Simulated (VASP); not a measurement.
Input:

```
TaS2
1.0
    0.00000    11.43101     2.89574
    1.67176     0.00000     2.89574
    1.67176    11.43101     0.00000
Ta S
1 2
Direct
  0.92443   0.92443   0.07557
  0.18994   0.32564   0.67436
  0.32564   0.18994   0.81006
```

These are LDA (Ceperley-Alder, Perdew-Zunger), VASP's LDA PAW potentials (set 64) (plane waves; VASP) values and carry that method's errors. Settings: 300 eV cut-off, 5×5×5 Γ-centred mesh, Gaussian smearing of 0.050 eV, potentials Ta_pv S.

The run has a spin-polarised start. Other spin orders were not tried in this run.

Problem. Give the spin-up energies of bands 6 to 15 at the high-symmetry points, in eV from the Fermi level.

Solution. 
| band | Γ | Y | T | Z | Σ0 | C0 | L |
|---|---|---|---|---|---|---|---|
| 6 | -5.75 | -5.75 | -5.93 | -5.93 | -5.17 | -5.17 | -5.93 |
| 7 | -2.70 | -2.70 | -4.56 | -4.56 | -4.91 | -4.91 | -4.56 |
| 8 | -2.70 | -2.70 | -3.99 | -3.99 | -4.08 | -4.08 | -3.99 |
| 9 | -1.69 | -1.69 | -3.15 | -3.15 | -3.65 | -3.65 | -3.15 |
| 10 | -1.56 | -1.56 | -1.69 | -1.69 | -2.90 | -2.90 | -1.69 |
| 11 | -1.56 | -1.56 | -1.48 | -1.48 | -1.91 | -1.91 | -1.48 |
| 12 | 0.79 | 0.80 | -0.48 | -0.48 | 0.42 | 0.42 | -0.48 |
| 13 | 2.99 | 2.99 | 3.28 | 3.28 | 2.01 | 2.01 | 3.28 |
| 14 | 2.99 | 2.99 | 3.63 | 3.63 | 4.01 | 4.01 | 3.63 |
| 15 | 3.14 | 3.14 | 4.17 | 4.17 | 4.47 | 4.47 | 4.17 |

The run ended without a magnetic moment, so the spin-down bands are the same.

It has no gap at this level: it comes out as a metal or semimetal.

The structure comes from a computed database's TaS2 entry. Its layers lie about 11.43 Å apart, much further than in real bulk TaS2, so the bands are close to those of a single layer. Spin–orbit coupling, which splits bands of Ta compounds noticeably, was left out. The cell was not relaxed at this level. The k-mesh is coarse (spacing up to 0.44 per Å, 2π included), so the numbers may not be converged in it.
